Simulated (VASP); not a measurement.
# Ti4S8N in VASP: notebook

Runs on Ti4S8N. Level: PBE. Tasks: single point.

Everything below comes from runs of VASP 6.6.1. Logs are shortened: lines on timing, memory, paths and dates and some standing lists are left out, and cuts for length are marked.

## 1. The structure

The cell holds a slab with vacuum, 13 atoms: a = 6.820 Å, b = 6.820 Å, c = 14.900 Å, α = 90.00°, β = 90.00°, γ = 120.00°.

The cell was built by a generator and needn't be a form met in nature.

## 2. Single point, PBE

INCAR

```
  PREC = Accurate
  ENCUT = 520
  EDIFF = 1E-7
  ISMEAR = -1
  SIGMA = 0.05
  LREAL = False
  LASPH = True
  NELM = 60
  ALGO = Fast
  ISIF = 2
  LWAVE = False
  LCHARG = False
  GGA = PE
  NBANDS = 62
```

KPOINTS

```
Automatic mesh
0
Gamma
  2 2 1
```

POSCAR

```
Ti4S8N
1.0
    6.8200000000      0.0000000000      0.0000000000
   -3.4100000000      5.9062930000      0.0000000000
    0.0000000000      0.0000000000     14.9000000000
Ti S N
4 8 1
Direct
   -0.0024857934      0.0041755775      0.1597218610
    0.0531131880      0.5156894404      0.1623344816
    0.5094903541      0.0391031681      0.1806487717
    0.5473587338      0.5098961826      0.1507518323
    0.2797027190      0.0620396355      0.3028988051
    0.1846238755      0.3430643126      0.0631369412
    0.3610370339      0.6695399909      0.2554614172
    0.2013860347      0.8605093917      0.0754131896
    0.8672431534      0.1873100121      0.2618889965
    0.6956849787      0.3387590833      0.0616922128
    0.8450212748      0.6673396529      0.2586228401
    0.6924845898      0.8647066971      0.0685436138
    0.4152835575      0.2598901553      0.2310998373
```

Potentials or basis: VASP PAW PBE potentials, release 64 (Ti_sv, S, N).

On the command line:

```sh
$ cat potpaw_PBE.64/Ti_sv/POTCAR potpaw_PBE.64/S/POTCAR potpaw_PBE.64/N/POTCAR > POTCAR
$ mpirun -np 1 vasp_std > vasp.out
```

OUTCAR:

```text
PREC = Accurate
   ENCUT = 520
   EDIFF = 1E-7
   ISMEAR = -1
   LREAL = False
   LASPH = True
   NELM = 60
   ISIF = 2
   GGA = PE

 ion  position               nearest neighbor table
   1  0.998  0.004  0.160-  12 2.26   9 2.40   8 2.42   6 2.47  11 2.48   5 2.77
   2  0.053  0.516  0.162-   7 2.29   6 2.33   8 2.42   9 2.45  11 2.57  10 2.59
   3  0.509  0.039  0.181-  13 2.05   8 2.41   9 2.44   5 2.46   7 2.46  10 2.52  12 2.69
   4  0.547  0.510  0.151-  13 1.90  10 2.31  11 2.38  12 2.44   6 2.51   7 2.57
   5  0.280  0.062  0.303-  13 1.60   3 2.46   1 2.77
   6  0.185  0.343  0.063-   2 2.33   1 2.47   4 2.51
   7  0.361  0.670  0.255-   2 2.29   3 2.46   4 2.57
   8  0.201  0.861  0.075-   3 2.41   1 2.42   2 2.42
   9  0.867  0.187  0.262-   1 2.40   3 2.44   2 2.45
  10  0.696  0.339  0.062-   4 2.31   3 2.52   2 2.59
  11  0.845  0.667  0.259-   4 2.38   1 2.48   2 2.57
  12  0.692  0.865  0.069-   1 2.26   4 2.44   3 2.69
  13  0.415  0.260  0.231-   5 1.60   4 1.90   3 2.05

  LATTYP: Found a hexagonal cell.
 ALAT       =     6.8200000000
 C/A-ratio  =     2.1847507331

  Lattice vectors:

 A1 = (   6.8200000000,   0.0000000000,   0.0000000000)
 A2 = (  -3.4100000000,   5.9062930000,   0.0000000000)
 A3 = (   0.0000000000,   0.0000000000,  14.9000000000)

Analysis of symmetry for initial positions (statically):
=====================================================================
 Subroutine PRICEL returns:
 Original cell was already a primitive cell.

 Routine SETGRP: Setting up the symmetry group for a
 hexagonal supercell.

 Subroutine GETGRP returns: Found  1 space group operations
 (whereof  1 operations were pure point group operations)
 out of a pool of 24 trial point group operations.

The static configuration has the point symmetry C_1 .

Analysis of symmetry for dynamics (positions and initial velocities):
=====================================================================
 Subroutine PRICEL returns:
 Original cell was already a primitive cell.

 Routine SETGRP: Setting up the symmetry group for a
 hexagonal supercell.

 Subroutine GETGRP returns: Found  1 space group operations
 (whereof  1 operations were pure point group operations)
 out of a pool of 24 trial point group operations.

The dynamic configuration has the point symmetry C_1 .

 Subroutine INISYM returns: Found  1 space group operations
 (whereof  1 operations are pure point group operations),
[... 110 lines left out ...]
   EMIN   =  10.00;   EMAX   =-10.00  energy-range for DOS
   EFERMI =   0.00;   METHOD = LEGACY
   ISMEAR =    -1;   SIGMA  =   0.05  broadening in eV -4-tet -1-fermi 0-gaus
   EFERMI_NEDOS =   21; number of points for ismear=-14 and -15
   IALGO  =     68    algorithm
   IMIX   =      4    mixing-type and parameters
     AMIX     =   0.40;   BMIX     =  1.00
     AMIX_MAG =   1.60;   BMIX_MAG =  1.00
  volume/ion in A,a.u.               =      46.17       311.56
  Fermi-wavevector in a.u.,A,eV,Ry     =   0.903830  1.707991 11.114717  0.816909
  Thomas-Fermi vector in A             =   2.027203
   LORBIT       =      0    0 simple, 1 ext, 2 COOP (PROOUT), +10 PAW based schemes
   GGA     = PE    functional components
   LHFCALC =     F    Hartree Fock is set to
   AEXX    =    0.0000 exact exchange contribution
   IVDW    =     0    specifies the selected vdW correction
   LEPSILON=     F    determine dielectric tensor
   LRPA    =     F    only Hartree local field effects (RPA)
 non-spin polarized calculation
 RMM-DIIS sequential band-by-band and
  energy-cutoff  :      520.00
  volume of cell :      600.19
 maximum number of plane-waves:     16183
 NGX is ok and might be reduce to    54
   NGX = 25   NGY = 25   NGZ = 55

 number of electron     101.0000005 magnetization

 Free energy of the ion-electron system (eV)
  ---------------------------------------------------
  ext. energy  EPLUGINS =         0.00000000
  ---------------------------------------------------
  free energy    TOTEN  =       -86.39384845 eV

  energy without entropy =      -86.39043517  energy(sigma->0) =      -86.39214181

 E-fermi :  -1.2770     XC(G=0):  -4.6673

 val. band max:       -1.5049346521   @ k =   0.0000   0.0000   0.0000
 cond. band min:      -1.0314166046   @ k =   0.0000   0.5000   0.0000
 fundamental gap:      0.4735180476
 Fermi energy:        -1.2770358622

 k-point     1 :       0.0000    0.0000    0.0000
  band No.  band energies     occupation
      1     -58.8825      2.00000
      2     -58.7637      2.00000
      3     -58.7018      2.00000
      4     -58.4461      2.00000
      5     -35.1776      2.00000
      6     -35.1520      2.00000
[... 249 lines left out ...]
     61       0.8977      0.00000
     62       1.0074      0.00000

------------------------ aborting loop because EDIFF is reached ----------------------------------------

  FORCE on cell =-STRESS in cart. coord.  units (eV):
  Direction    XX          YY          ZZ          XY          YZ          ZX
  --------------------------------------------------------------------------------------
  -------------------------------------------------------------------------------------
  Total        0.9592669      5.5655164     -0.1896291     -1.3397991      0.0692112      0.0241372
  in kB        2.5607338     14.8569758     -0.5062090     -3.5765527      0.1847572      0.0644335
  external PRESSURE =       5.6371669 kB  Pullay stress =       0.0000000 kB

 VOLUME and BASIS-vectors are now :
 -----------------------------------------------------------------------------
  energy-cutoff  :      520.00
  volume of cell :      600.19
      direct lattice vectors                 reciprocal lattice vectors
     6.820000000  0.000000000  0.000000000     0.146627566  0.084655468  0.000000000
    -3.410000000  5.906293000  0.000000000     0.000000000  0.169310937  0.000000000
     0.000000000  0.000000000 14.900000000     0.000000000  0.000000000  0.067114094

 POSITION                                       TOTAL-FORCE (eV/Angst)
 -----------------------------------------------------------------------------------
      6.78881      0.02466      2.37986         0.014173      0.011695      0.011541
     -1.39627      3.04581      2.41878        -0.007662      0.026567     -0.001965
      3.34138      0.23095      2.69167         0.003094      0.002709     -0.019252
      1.99424      3.01160      2.24620         0.011855      0.014233     -0.031183
      1.69602      0.36642      4.51319         0.031477      0.091916     -0.083861
      0.08929      2.02624      0.94074         0.005520      0.003053     -0.000854
      0.17914      3.95450      3.80638        -0.001498     -0.004355      0.000886
     -1.56088      5.08242      1.12366         0.000745     -0.011582     -0.000980
      5.27587      1.10631      3.90215        -0.000098     -0.010779      0.012201
      3.58940      2.00081      0.91921        -0.002517      0.000244      0.000840
      3.48742      3.94150      3.85348        -0.015006      0.008542     -0.009649
      1.77410      5.10721      1.02130        -0.012038     -0.005399      0.003238
      1.94601      1.53499      3.44339        -0.028046     -0.126846      0.119038
 -----------------------------------------------------------------------------------
    total drift:                                0.000169     -0.000041      0.000036

  FREE ENERGIE OF THE ION-ELECTRON SYSTEM (eV)
  ---------------------------------------------------
  free  energy   TOTEN  =       -86.3938484500 eV

  energy  without entropy=      -86.3904351741  energy(sigma->0) =      -86.39214181
```

OSZICAR:

```text
N       E                     dE             d eps       ncg     rms          rms(c)
DAV:   1     0.108948699540E+04    0.10895E+04   -0.45785E+04   560   0.141E+03
DAV:   2     0.611456639313E+02   -0.10283E+04   -0.10074E+04   624   0.388E+02
DAV:   3    -0.846409882913E+02   -0.14579E+03   -0.14443E+03   666   0.142E+02
[... 33 lines left out ...]
RMM:  37    -0.863938481995E+02   -0.25795E-06   -0.31028E-06   749   0.647E-03    0.138E-02
RMM:  38    -0.863938483185E+02   -0.11904E-06   -0.22004E-06   764   0.626E-03    0.119E-02
RMM:  39    -0.863938483663E+02   -0.47788E-07   -0.18138E-06   784   0.654E-03    0.861E-03
RMM:  40    -0.863938484130E+02   -0.46670E-07   -0.11093E-06   689   0.541E-03    0.741E-03
RMM:  41    -0.863938484500E+02   -0.37044E-07   -0.66507E-07   665   0.469E-03
   1 F= -.86393848E+02 E0= -.86392142E+02  d E =-.341328E-02
```

stdout:

```text
POSCAR found type information on POSCAR TiS N
[... 26 lines left out ...]
 num prob  num prob  num prob  num prob  num prob  num prob  num prob  num prob  num prob  num prob  num prob  num prob  num prob  num prob  num prob  num prob  num prob  num prob  num prob  num prob  num prob  num prob  num prob  num prob  num prob  num prob  num prob  num prob  num prob  num prob  num prob  num prob  num prob  num prob  num prob  num prob  num prob  num prob  num prob  num prob  num prob  num prob  num prob  num prob  num prob  num prob  num prob  num prob  num prob  num prob  num prob  num prob  num prob  num prob  num prob  num prob  num prob  num prob  num prob  num prob  num prob  num prob  num prob  num prob  num prob  num prob RMM:  41    -0.863938484500E+02   -0.37044E-07   -0.66507E-07   665   0.469E-03
```

Run time: 8.6 min. Hardware: 1 thread of Intel Xeon 6975P-C (Granite Rapids), shared host; peak memory 0.74 GiB.

Results:

```yaml
Free_energy: -86.3938 eV
Largest_force: 0.176 eV/Å
Band_gap_on_the_k_mesh: none (metal or under the smearing width)
```

Forces on the atoms (eV/Å):
```
Ti   0.014  0.012  0.012
Ti  -0.008  0.027 -0.002
Ti   0.003  0.003 -0.019
Ti   0.012  0.014 -0.031
S    0.031  0.092 -0.084
S    0.006  0.003 -0.001
S   -0.001 -0.004  0.001
S    0.001 -0.012 -0.001
S    0.000 -0.011  0.012
S   -0.003  0.000  0.001
S   -0.015  0.009 -0.010
S   -0.012 -0.005  0.003
N   -0.028 -0.127  0.119
```

Levels at points of the mesh, in eV from the Fermi level:
```csv
k point,band 48,band 49,band 50,band 51,band 52,band 53
"(0.00, 0.00, 0.00)",-1.21,-0.96,-0.46,-0.23,0.48,0.66
"(0.50, 0.00, 0.00)",-1.18,-1.04,-0.97,0.28,0.51,1.02
"(0.00, 0.50, 0.00)",-1.20,-0.96,-0.38,0.25,0.72,0.91
"(0.50, 0.50, 0.00)",-1.08,-1.04,-0.77,-0.40,0.62,1.04
```

Caveat: the k mesh is coarse (spacing up to 0.53 Å⁻¹), so the values aren't converged.

[end of part 1 of 2]
